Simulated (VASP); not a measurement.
Calculation: PBE GGA with D3 dispersion (zero damping), VASP's PBE PAW potentials (set 64) (plane waves; VASP).

The input files of a VASP run:

**INCAR**
```
# general
SYSTEM =As
PREC   =Accurate
ENCUT  =520
LREAL  =.FALSE.
LASPH  =.TRUE.   # aspherical one-centre terms
ICHARG =11   # fixed density

# electronic loop
EDIFF  =1E-7
NELM   =100   # most electronic steps
ALGO   =Normal
LMAXMIX=4

# smearing
ISMEAR =0
SIGMA  =0.05   # width (eV)

# functional
GGA    =PE
IVDW   =11   # D3, zero damping

# output
LWAVE  =.FALSE.
LCHARG =.FALSE.
LORBIT =11   # lm-projected
```

### POSCAR
```
As
1
    3.6194029435    -1.9070214027    -0.0351426362
    3.6194029435     1.9070214027    -0.0351426362
    2.6452598984     0.0000000000     3.1210001019
As
2
Direct
  0.2287238311   0.2287238311   0.2287238311
  0.7712761689   0.7712761689   0.7712761689
```

File KPOINTS:
```
k-points along high-symmetry lines
12
Line-mode
Reciprocal
  0.000000   0.000000   0.000000 ! GAMMA
  0.500000   0.500000   0.500000 ! T

  0.500000   0.500000   0.500000 ! T
  0.769824   0.230176   0.500000 ! H_2

  0.500000  -0.230176   0.230176 ! H_0
  0.500000   0.000000   0.000000 ! L

  0.500000   0.000000   0.000000 ! L
  0.000000   0.000000   0.000000 ! GAMMA

  0.000000   0.000000   0.000000 ! GAMMA
  0.365088  -0.365088  -0.000000 ! S_0

  0.634912  -0.000000   0.365088 ! S_2
  0.500000  -0.000000   0.500000 ! F

  0.500000  -0.000000   0.500000 ! F
  0.000000   0.000000   0.000000 ! GAMMA
```

POTCAR, in this order: As (PBE.64 set). Program: vasp_std. Read from the step before: CHGCAR.

Output of the run:

**OSZICAR**
```
       N       E                     dE             d eps       ncg     rms          rms(c)
DAV:   1     0.342653290077E+02    0.34265E+02   -0.42893E+03  1512   0.907E+02
DAV:   2    -0.583974855990E+01   -0.40105E+02   -0.38574E+02  2432   0.121E+02
DAV:   3    -0.707169585806E+01   -0.12319E+01   -0.12221E+01  1765   0.262E+01
DAV:   4    -0.707763558910E+01   -0.59397E-02   -0.59378E-02  1949   0.195E+00
DAV:   5    -0.707765238158E+01   -0.16792E-04   -0.16792E-04  1744   0.916E-02
DAV:   6    -0.707765247851E+01   -0.96928E-07   -0.97438E-07  1927   0.601E-03
   1 F= -.75499879E+01 E0= -.75499007E+01  d E =-.174412E-03
```

### OUTCAR
```
 val. band max:        5.0578880580   @ k =   0.5981   0.4019   0.5000

 cond. band min:       5.1789513429   @ k =   0.5736   0.4264   0.5000



 k-point     1 :       0.0000    0.0000    0.0000
  band No.  band energies     occupation
      1      -9.5157      2.00000
      2      -0.4678      2.00000
      3       3.0060      2.00000
      4       3.3221      2.00000
      5       3.3221      2.00000
      6       7.2365      0.00000
      7       8.3206      0.00000
      8       8.3206      0.00000
      9      11.9762      0.00000

 k-point     2 :       0.0455    0.0455    0.0455
  band No.  band energies     occupation
      1      -9.4960      2.00000
      2      -0.5967      2.00000
      3       3.0975      2.00000
      4       3.3250      2.00000
      5       3.3250      2.00000
      6       7.2394      0.00000
      7       8.2543      0.00000
      8       8.2543      0.00000
      9      11.9973      0.00000

 k-point     3 :       0.0909    0.0909    0.0909
  band No.  band energies     occupation
      1      -9.4374      2.00000
      2      -0.9396      2.00000
      3       3.3273      2.00000
      4       3.3339      2.00000
      5       3.3339      2.00000
      6       7.2476      0.00000
      7       8.0689      0.00000
      8       8.0689      0.00000
      9      12.0716      0.00000

 k-point     4 :       0.1364    0.1364    0.1364
  band No.  band energies     occupation
      1      -9.3410      2.00000
      2      -1.4134      2.00000
      3       3.3496      2.00000
      4       3.3496      2.00000
      5       3.6111      2.00000
      6       7.2578      0.00000
      7       7.7975      0.00000
      8       7.7975      0.00000
      9      11.8238      0.00000

 k-point     5 :       0.1818    0.1818    0.1818
  band No.  band energies     occupation
      1      -9.2088      2.00000
      2      -1.9511      2.00000
      3       3.3733      2.00000
      4       3.3733      2.00000
...
```

The density is held fixed in this step, so its total energy and stress have no physical meaning.

The crystal is As in the a7 structure. It was relaxed first. It comes out metallic here: the "val. band max" and "cond. band min" in the OUTCAR are only the levels just below and above the Fermi level, so their difference isn't a band gap.
